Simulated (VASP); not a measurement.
All values below come from r2SCAN meta-GGA, VASP's PBE PAW potentials (set 64) (plane waves; VASP).

VASP input:

KPOINTS:
```
Automatic mesh
0
Gamma
6 6 10
0 0 0
```

**POSCAR**
```
NbO2
1
    4.9383335406     0.0000000000     0.0000000000
   -0.0000000000     4.9383335406     0.0000000000
    0.0000000000     0.0000000000     2.8967542323
Nb O
2 4
Direct
  0.5000000000   0.5000000000   0.5000000000
  0.0000000000   0.0000000000   1.0000000000
  0.7129378430   0.7129378430   1.0000000000
  0.2870621570   0.2870621570   0.0000000000
  0.7870621570   0.2129378430   0.5000000000
  0.2129378430   0.7870621570   0.5000000000
```

INCAR:
```
ALGO = Normal
EDIFF = 1E-6
EDIFFG = -0.02
ENCUT = 520
IBRION = 2
ISIF = 3
ISMEAR = 1
LASPH = .True.
LCHARG = .False.
LMAXMIX = 4
LMIXTAU = .True.
LREAL = .False.
LWAVE = .False.
METAGGA = R2SCAN
NELM = 100
NSW = 60
PREC = Accurate
SIGMA = 0.1
SYSTEM = NbO2
```

POTCAR, in this order: Nb_sv O (PBE.64 set). Program: vasp_std.

Output of the run:

**OSZICAR**
```
       N       E                     dE             d eps       ncg     rms          rms(c)
DAV:   1     0.537613055972E+03    0.53761E+03   -0.29180E+04  3600   0.175E+03
DAV:   2    -0.722952079474E+02   -0.60991E+03   -0.59654E+03  4694   0.643E+02
DAV:   3    -0.117627715666E+03   -0.45333E+02   -0.44641E+02  5664   0.158E+02
DAV:   4    -0.121304355399E+03   -0.36766E+01   -0.36600E+01  6078   0.358E+01
DAV:   5    -0.121397254982E+03   -0.92900E-01   -0.92767E-01  5484   0.515E+00    0.224E+01
DAV:   6    -0.941034913061E+02    0.27294E+02   -0.45463E+01  5302   0.545E+01    0.549E+00
DAV:   7    -0.890562927645E+02    0.50472E+01   -0.26824E+00  4190   0.120E+01    0.300E+00
DAV:   8    -0.934832468322E+02   -0.44270E+01   -0.19337E+00  4210   0.105E+01    0.156E+00
DAV:   9    -0.898188973536E+02    0.36643E+01   -0.92583E-01  3720   0.840E+00    0.384E-01
DAV:  10    -0.901942495882E+02   -0.37535E+00   -0.28876E-01  4234   0.391E+00    0.356E-01
DAV:  11    -0.900433728825E+02    0.15088E+00   -0.55124E-02  4010   0.223E+00    0.229E-01
DAV:  12    -0.901967532751E+02   -0.15338E+00   -0.74951E-02  3792   0.223E+00    0.119E-01
DAV:  13    -0.901980432319E+02   -0.12900E-02   -0.82788E-03  5342   0.715E-01    0.131E-01
DAV:  14    -0.901980919238E+02   -0.48692E-04   -0.83753E-04  4322   0.236E-01    0.943E-02
DAV:  15    -0.902006393641E+02   -0.25474E-02   -0.20817E-03  3804   0.374E-01    0.350E-02
DAV:  16    -0.902026438878E+02   -0.20045E-02   -0.99533E-04  3928   0.257E-01    0.557E-02
DAV:  17    -0.902026962417E+02   -0.52354E-04   -0.96025E-05  5590   0.842E-02    0.563E-02
DAV:  18    -0.902026912776E+02    0.49641E-05   -0.13395E-05  4318   0.280E-02    0.449E-02
DAV:  19    -0.902026617938E+02    0.29484E-04   -0.79784E-05  5028   0.659E-02    0.650E-03
DAV:  20    -0.902026895117E+02   -0.27718E-04   -0.24371E-05  4008   0.434E-02    0.180E-02
DAV:  21    -0.902026896160E+02   -0.10427E-06   -0.21531E-06  2904   0.151E-02
   1 F= -.90202690E+02 E0= -.90203924E+02  d E =-.902027E+02
       N       E                     dE             d eps       ncg     rms          rms(c)
DAV:   1    -0.902039952225E+02   -0.13057E-02   -0.34375E-01  3984   0.455E+00    0.287E-01
DAV:   2    -0.902033692561E+02    0.62597E-03   -0.12159E-02  5380   0.949E-01    0.164E-01
DAV:   3    -0.902029873378E+02    0.38192E-03   -0.19062E-03  6084   0.374E-01    0.311E-02
DAV:   4    -0.902029932405E+02   -0.59027E-05   -0.29197E-04  4670   0.129E-01    0.220E-02
DAV:   5    -0.902029803063E+02    0.12934E-04   -0.22999E-04  4484   0.112E-01    0.194E-02
DAV:   6    -0.902030562733E+02   -0.75967E-04   -0.69707E-05  5360   0.565E-02    0.146E-02
DAV:   7    -0.902030577831E+02   -0.15098E-05   -0.67566E-06  4106   0.212E-02    0.667E-03
DAV:   8    -0.902030676129E+02   -0.98298E-05   -0.98368E-06  3550   0.283E-02    0.217E-03
DAV:   9    -0.902030689465E+02   -0.13336E-05   -0.19801E-06  2368   0.128E-02    0.164E-03
DAV:  10    -0.902030690795E+02   -0.13301E-06   -0.28656E-07  1872   0.637E-03
   2 F= -.90203069E+02 E0= -.90204105E+02  d E =-.379464E-03
       N       E                     dE             d eps       ncg     rms          rms(c)
DAV:   1    -0.902032087416E+02   -0.13980E-03   -0.28747E-02  3978   0.132E+00    0.804E-02
DAV:   2    -0.902031613096E+02    0.47432E-04   -0.10065E-03  5338   0.275E-01    0.471E-02
DAV:   3    -0.902031268924E+02    0.34417E-04   -0.17622E-04  5850   0.112E-01    0.946E-03
DAV:   4    -0.902031271058E+02   -0.21342E-06   -0.28598E-05  4460   0.399E-02    0.645E-03
DAV:   5    -0.902031262878E+02    0.81804E-06   -0.17544E-05  3982   0.315E-02    0.548E-03
DAV:   6    -0.902031306392E+02   -0.43514E-05   -0.57856E-06  4312   0.164E-02    0.354E-03
DAV:   7    -0.902031297654E+02    0.87380E-06   -0.81956E-07  1902   0.870E-03
   3 F= -.90203130E+02 E0= -.90204230E+02  d E =-.440149E-03
       N       E                     dE             d eps       ncg     rms          rms(c)
DAV:   1    -0.902042061591E+02   -0.10755E-02   -0.24423E-01  3960   0.383E+00    0.241E-01
DAV:   2    -0.902036725827E+02    0.53358E-03   -0.88335E-03  5120   0.781E-01    0.133E-01
DAV:   3    -0.902034529225E+02    0.21966E-03   -0.10589E-03  5392   0.307E-01    0.355E-02
DAV:   4    -0.902034347389E+02    0.18184E-04   -0.20592E-04  6530   0.115E-01    0.269E-02
DAV:   5    -0.902034282647E+02    0.64741E-05   -0.82103E-05  4862   0.787E-02    0.146E-02
DAV:   6    -0.902034470357E+02   -0.18771E-04   -0.24523E-05  3818   0.451E-02    0.848E-03
DAV:   7    -0.902034430770E+02    0.39587E-05   -0.13064E-05  6860   0.241E-02    0.483E-03
DAV:   8    -0.902034470379E+02   -0.39609E-05   -0.24889E-06  2682   0.135E-02    0.349E-03
DAV:   9    -0.902034465632E+02    0.47466E-06   -0.45900E-07  1902   0.609E-03
   4 F= -.90203447E+02 E0= -.90204363E+02  d E =-.316798E-03
```

File OUTCAR:
```
------------------------ aborting loop because EDIFF is reached ----------------------------------------
  FORCE on cell =-STRESS in cart. coord.  units (eV):
  Direction    XX          YY          ZZ          XY          YZ          ZX
  --------------------------------------------------------------------------------------
  Total       -0.0604975     -0.0604975      0.0625251     -0.0000000      0.0000000      0.0000000
  in kB       -1.3718149     -1.3718149      1.4177899     -0.0000000      0.0000000      0.0000000
  external PRESSURE =      -0.4419466 kB  Pullay stress =       0.0000000 kB
  volume of cell :       70.66
      direct lattice vectors                 reciprocal lattice vectors
     4.935883271 -0.000000000  0.000000000     0.202597984  0.000000000  0.000000000
    -0.000000000  4.935883271  0.000000000     0.000000000  0.202597984  0.000000000
     0.000000000  0.000000000  2.900167245     0.000000000  0.000000000  0.344807701
 POSITION                                       TOTAL-FORCE (eV/Angst)
 -----------------------------------------------------------------------------------
      2.46794      2.46794      1.45008        -0.000000      0.000000     -0.000000
     -0.00000      4.93588      0.00000        -0.000000      0.000000     -0.000000
      3.51515      3.51515      2.90017         0.008984      0.008984      0.000000
      1.42073      1.42073      0.00000        -0.008984     -0.008984     -0.000000
      3.88867      1.04721      1.45008        -0.008984      0.008984     -0.000000
      1.04721      3.88867      1.45008         0.008984     -0.008984     -0.000000
 -----------------------------------------------------------------------------------
    total drift:                               -0.000000      0.000000     -0.000000
  FREE ENERGIE OF THE ION-ELECTRON SYSTEM (eV)
  ---------------------------------------------------
  free  energy   TOTEN  =       -90.2034465632 eV

  energy  without entropy=      -90.2061964508  energy(sigma->0) =      -90.20436319

 reached required accuracy - stopping structural energy minimisation
```
(Selected blocks of OUTCAR.)

CONTCAR:
```
NbO2
   1.00000000000000
     4.9358832712592484   -0.0000000000000000    0.0000000000000000
    -0.0000000000000000    4.9358832712592484    0.0000000000000000
     0.0000000000000000    0.0000000000000000    2.9001672454744218
  Nb              O
     2     4
Direct
     0.5000000000000000    0.5000000000000000    0.5000000000000000
     0.0000000000000000    1.0000000000000000    0.0000000000000000
     0.7121623094473984    0.7121623094473984    1.0000000000000000
     0.2878376905526016    0.2878376905526016    0.0000000000000000
     0.7878376905526016    0.2121623094473984    0.5000000000000000
     0.2121623094473984    0.7878376905526016    0.5000000000000000
```

**OUTCAR**
```
 val. band max:        8.0980396328   @ k =   0.3333   0.3333   0.5000

 cond. band min:       8.1654975633   @ k =   0.3333   0.0000   0.3000


 Fermi energy:         8.1480551745

 k-point     1 :       0.0000    0.0000    0.0000
  band No.  band energies     occupation
      1     -50.5276      2.00000
      2     -50.5065      2.00000
      3     -26.1855      2.00000
      4     -26.1855      2.00000
      5     -25.8009      2.00000
      6     -25.8009      2.00000
      7     -25.4410      2.00000
      8     -25.3984      2.00000
      9     -13.5983      2.00000
     10     -13.0378      2.00000
     11     -11.8782      2.00000
     12     -11.8782      2.00000
     13      -0.8000      2.00000
     14      -0.4356      2.00000
     15       0.0520      2.00000
     16       1.8586      2.00000
     17       1.8586      2.00000
     18       2.7389      2.00000
     19       2.7389      2.00000
     20       3.7142      2.00000
     21       4.1922      2.00000
     22       4.1922      2.00000
     23       4.3947      2.00000
     24       5.0538      2.00000
     25       6.5934      2.00000
     26       6.9044      2.00000
     27       8.4520     -0.00015
     28       9.3292     -0.00000
     29       9.3292     -0.00000
     30      11.6865      0.00000

 k-point     2 :       0.1667    0.0000    0.0000
  band No.  band energies     occupation
      1     -50.5262      2.00000
      2     -50.5080      2.00000
      3     -26.1715      2.00000
      4     -26.1706      2.00000
      5     -25.8184      2.00000
      6     -25.8175      2.00000
      7     -25.4381      2.00000
      8     -25.4013      2.00000
      9     -13.4959      2.00000
     10     -12.9733      2.00000
     11     -11.9990      2.00000
     12     -11.9608      2.00000
     13      -0.6080      2.00000
     14      -0.2464      2.00000
     15       0.2302      2.00000
     16       1.8879      2.00000
     17       1.8974      2.00000
     18       2.4750      2.00000
...
```

The structure comes from a computed database's NbO2 entry (P4_2/mnm); how it stands against other phases isn't given here. This run relaxes it. Symmetry was kept, so distortions that lower it aren't found. The start is the result of an earlier pass.
